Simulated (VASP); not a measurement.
Output of a VASP run:

### OUTCAR
```
 ion  position               nearest neighbor table
   1  0.000  0.000  0.000-   2 2.70   2 2.70   2 2.70   2 2.70   2 2.70   2 2.70
   2  0.500  0.500  0.500-   1 2.70   1 2.70   1 2.70   1 2.70   1 2.70   1 2.70
  LATTYP: Found a face centered cubic cell.
 ALAT       =     5.3922716442
 Subroutine PRICEL returns:
 Original cell was already a primitive cell.
 Subroutine GETGRP returns: Found 48 space group operations
The static configuration has the point symmetry O_h .
The dynamic configuration has the point symmetry O_h .
 Subroutine INISYM returns: Found 48 space group operations
 Subroutine IBZKPT returns following result:
 Found     29 irreducible k-points:

 Following reciprocal coordinates:
            Coordinates               Weight
  0.000000  0.000000  0.000000      1.000000
  0.125000  0.000000  0.000000      8.000000
  0.250000  0.000000  0.000000      8.000000
  0.375000  0.000000  0.000000      8.000000
  0.500000  0.000000  0.000000      4.000000
  0.125000  0.125000  0.000000      6.000000
  0.250000  0.125000  0.000000     24.000000
  0.375000  0.125000  0.000000     24.000000
  0.500000  0.125000  0.000000     24.000000
 -0.375000  0.125000  0.000000     24.000000
 -0.250000  0.125000  0.000000     24.000000
 -0.125000  0.125000  0.000000     12.000000
  0.250000  0.250000  0.000000      6.000000
  0.375000  0.250000  0.000000     24.000000
  0.500000  0.250000  0.000000     24.000000
 -0.375000  0.250000  0.000000     24.000000
 -0.250000  0.250000  0.000000     12.000000
  0.375000  0.375000  0.000000      6.000000
  0.500000  0.375000  0.000000     24.000000
 -0.375000  0.375000  0.000000     12.000000
  0.500000  0.500000  0.000000      3.000000
  0.375000  0.250000  0.125000     24.000000
  0.500000  0.250000  0.125000     48.000000
 -0.375000  0.250000  0.125000     24.000000
  0.500000  0.375000  0.125000     24.000000
 -0.375000  0.375000  0.125000     48.000000
 -0.250000  0.375000  0.125000     24.000000
 -0.375000  0.500000  0.125000     12.000000
 -0.250000  0.500000  0.250000      6.000000
   k-points           NKPTS =     29   k-points in BZ     NKDIM =     29   number of bands    NBANDS=      8
   number of dos      NEDOS =    301   number of ions     NIONS =      2
   total plane-waves  NPLWV =  21952
   dimension x,y,z NGX =    28 NGY =   28 NGZ =   28
   dimension x,y,z NGXF=    56 NGYF=   56 NGZF=   56
   ions per type =               1   1
   PREC   = accura    normal or accurate (medium, high low for compatibility)
   ISTART =      0    job   : 0-new  1-cont  2-samecut
   ICHARG =      2    charge: 1-file 2-atom 10-const
   ISPIN  =      1    spin polarized calculation?
   LNONCOLLINEAR =      F non collinear calculations
   LSORBIT =      F    spin-orbit coupling
   INIWAV =      1    electr: 0-lowe 1-rand  2-diag
   ENCUT  =  520.0 eV  38.22 Ry    6.18 a.u.   7.09  7.09  7.09*2*pi/ulx,y,z
   NELM   =    100;   NELMIN=  2; NELMDL= -5     # of ELM steps
   EDIFF  = 0.1E-06   stopping-criterion for ELM
   LREAL  =      F    real-space projection
   NLSPLINE    = F    spline interpolate recip. space projectors
   LMAXMIX     =    4 max onsite mixed and CHGCAR
   VOSKOWN=      0    Vosko Wilk Nusair interpolation
   EDIFFG = 0.1E-05   stopping-criterion for IOM
   NSW    =      0    number of steps for IOM
   NBLOCK =      1;   KBLOCK =      1    inner block; outer block
   IBRION =     -1    ionic relax: 0-MD 1-quasi-New 2-CG
   NFREE  =      0    steps in history (QN), initial steepest desc. (CG)
   ISIF   =      2    stress and relaxation
   ISYM   =      2    0-nonsym 1-usesym 2-fastsym
   TEIN   =    0.0    initial temperature
   TEBEG  =    0.0;   TEEND  =   0.0 temperature during run
   SMASS  =  -3.00    Nose mass-parameter (am)
   PSTRESS=    0.0 pullay stress
   NELECT =       8.0000    total number of electrons
   EFERMI =   0.00;   METHOD = LEGACY
   ISMEAR =     0;   SIGMA  =   0.05  broadening in eV -4-tet -1-fermi 0-gaus
   IALGO  =     38    algorithm
...
```

OSZICAR:
```
       N       E                     dE             d eps       ncg     rms          rms(c)
DAV:   1     0.234798661280E+02    0.23480E+02   -0.36106E+03   464   0.807E+02
DAV:   2    -0.682737918229E+01   -0.30307E+02   -0.29333E+02   616   0.103E+02
DAV:   3    -0.781566280808E+01   -0.98828E+00   -0.98828E+00   584   0.249E+01
DAV:   4    -0.781824455806E+01   -0.25817E-02   -0.25817E-02   664   0.145E+00
DAV:   5    -0.781825057992E+01   -0.60219E-05   -0.60219E-05   632   0.582E-02    0.310E+00
DAV:   6    -0.756294564120E+01    0.25530E+00   -0.53545E-01   504   0.348E+00    0.199E+00
DAV:   7    -0.752162833721E+01    0.41317E-01   -0.22798E-01   584   0.241E+00    0.975E-01
DAV:   8    -0.752134112372E+01    0.28721E-03   -0.77649E-03   520   0.660E-01    0.218E-01
DAV:   9    -0.752131666090E+01    0.24463E-04   -0.95137E-05   648   0.784E-02    0.132E-01
DAV:  10    -0.752132814260E+01   -0.11482E-04   -0.14054E-04   560   0.641E-02    0.267E-02
DAV:  11    -0.752132299521E+01    0.51474E-05   -0.20483E-05   528   0.229E-02    0.955E-03
DAV:  12    -0.752132307786E+01   -0.82647E-07   -0.15403E-06   576   0.756E-03    0.160E-03
DAV:  13    -0.752132303529E+01    0.42572E-07   -0.94375E-09   320   0.902E-04
   1 F= -.75213230E+01 E0= -.75213230E+01  d E =-.138097E-15
```

### OUTCAR
```
------------------------ aborting loop because EDIFF is reached ----------------------------------------
  FORCE on cell =-STRESS in cart. coord.  units (eV):
  Direction    XX          YY          ZZ          XY          YZ          ZX
  --------------------------------------------------------------------------------------
  Total        1.0600571      1.0600571      1.0600571     -0.0000000     -0.0000000     -0.0000000
  in kB       43.3295879     43.3295879     43.3295879     -0.0000000     -0.0000000     -0.0000000
  external PRESSURE =      43.3295879 kB  Pullay stress =       0.0000000 kB
  volume of cell :       39.20
      direct lattice vectors                 reciprocal lattice vectors
     0.000000000  2.696135822  2.696135822    -0.185450598  0.185450598  0.185450598
     2.696135822  0.000000000  2.696135822     0.185450598 -0.185450598  0.185450598
     2.696135822  2.696135822  0.000000000     0.185450598  0.185450598 -0.185450598
 POSITION                                       TOTAL-FORCE (eV/Angst)
 -----------------------------------------------------------------------------------
      0.00000      0.00000      0.00000        -0.000000      0.000000      0.000000
      2.69614      2.69614      2.69614         0.000000     -0.000000     -0.000000
 -----------------------------------------------------------------------------------
    total drift:                                0.000000      0.000000      0.000000
  FREE ENERGIE OF THE ION-ELECTRON SYSTEM (eV)
  ---------------------------------------------------
  free  energy   TOTEN  =        -7.5213230353 eV

  energy  without entropy=       -7.5213230353  energy(sigma->0) =       -7.52132304
```
(Selected blocks of OUTCAR.)

POSCAR:
```
MgSe
1
    0.0000000000     2.6961358221     2.6961358221
    2.6961358221     0.0000000000     2.6961358221
    2.6961358221     2.6961358221     0.0000000000
Mg Se
1 1
Direct
  0.0000000000   0.0000000000   0.0000000000
  0.5000000000   0.5000000000   0.5000000000
```

Task: Reconstruct the remaining input files.

Result: One answer among several that fit: the input of the run itself, PW91 GGA, plane waves, VASP's PBE PAW potentials (set 64).

**KPOINTS**
```
kpoints
0
Gamma
  8 8 8
0 0 0
```

### INCAR
```
SYSTEM = MgSe
PREC = Accurate; ENCUT = 520; LREAL = .FALSE.
LASPH = .TRUE.
EDIFF = 1E-7; NELM = 100; ALGO = Normal
LMAXMIX = 4
ISMEAR = 0; SIGMA = 0.05
GGA = 91
ISIF = 2
LWAVE = .FALSE.; LCHARG = .FALSE.
```

POTCAR, in this order: Mg Se (PBE.64 set). Program: vasp_std.

The compound is MgSe in the rock salt structure. This cell is one point of a volume scan, at 0.94 of the reference volume.
